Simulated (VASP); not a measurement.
A convergence study with VASP on Os (hcp): a few settings are varied, all else stays as given below, so the limit is that of these other settings. The cell's lengths are 1 % over those of the tabulated start and one atom is moved, so it is off equilibrium.

```
CELL_PARAMETERS angstrom
      1.37865    -2.38789     0.00000
      1.37865     2.38789     0.00000
      0.00000     0.00000     4.36320
ATOMIC_POSITIONS crystal
  Os 0.33333 0.66667 0.25000
  Os 0.68864 0.35531 0.75000
```

All values below come from PBE GGA, VASP's PBE PAW potentials (set 64) (plane waves; VASP). The last row used: 550 eV cut-off, 13×13×8 Γ-centred mesh, first-order Methfessel-Paxton smearing of 0.10 eV, potentials Os.

```csv
setting,E (eV/atom),pressure (GPa),largest force (eV/Å),electronic steps
"ALGO = Normal, EDIFF = 1E-2",-11.2432,-1.52,0.496,8
"ALGO = Normal, EDIFF = 1E-3",-11.2422,-2.38,0.496,10
"ALGO = Normal, EDIFF = 1E-4",-11.2422,-2.38,0.497,10
"ALGO = Normal, EDIFF = 1E-5",-11.2422,-2.46,0.497,12
"ALGO = Normal, EDIFF = 1E-6",-11.2422,-2.45,0.497,13
"ALGO = Normal, EDIFF = 1E-7",-11.2422,-2.45,0.497,14
"ALGO = Normal, EDIFF = 1E-8",-11.2422,-2.45,0.497,17
"ALGO = Normal, EDIFF = 1E-9",-11.2422,-2.45,0.497,17
"ALGO = Fast, EDIFF = 1E-2",-11.2444,2.25,0.489,9
"ALGO = Fast, EDIFF = 1E-3",-11.2422,-3.10,0.497,11
"ALGO = Fast, EDIFF = 1E-4",-11.2422,-2.34,0.496,12
"ALGO = Fast, EDIFF = 1E-5",-11.2422,-2.39,0.496,13
"ALGO = Fast, EDIFF = 1E-6",-11.2422,-2.43,0.497,15
"ALGO = Fast, EDIFF = 1E-7",-11.2422,-2.45,0.497,18
"ALGO = Fast, EDIFF = 1E-8",-11.2422,-2.45,0.497,19
"ALGO = Fast, EDIFF = 1E-9",-11.2422,-2.45,0.497,21
"ALGO = All, EDIFF = 1E-2",-11.2417,-2.06,0.500,9
"ALGO = All, EDIFF = 1E-3",-11.2421,-2.52,0.498,10
"ALGO = All, EDIFF = 1E-4",-11.2422,-2.44,0.497,12
"ALGO = All, EDIFF = 1E-5",-11.2422,-2.44,0.497,12
"ALGO = All, EDIFF = 1E-6",-11.2422,-2.45,0.497,13
"ALGO = All, EDIFF = 1E-7",-11.2422,-2.45,0.497,14
"ALGO = All, EDIFF = 1E-8",-11.2422,-2.45,0.497,15
"ALGO = All, EDIFF = 1E-9",-11.2422,-2.45,0.497,17
```

Left out are rungs that failed or repeat a setting and relaxations that didn't move; long series are thinned to 24 rows.

The compound is Os in the hcp structure. The cell was not relaxed at this level, it is distorted from the ideal structure.
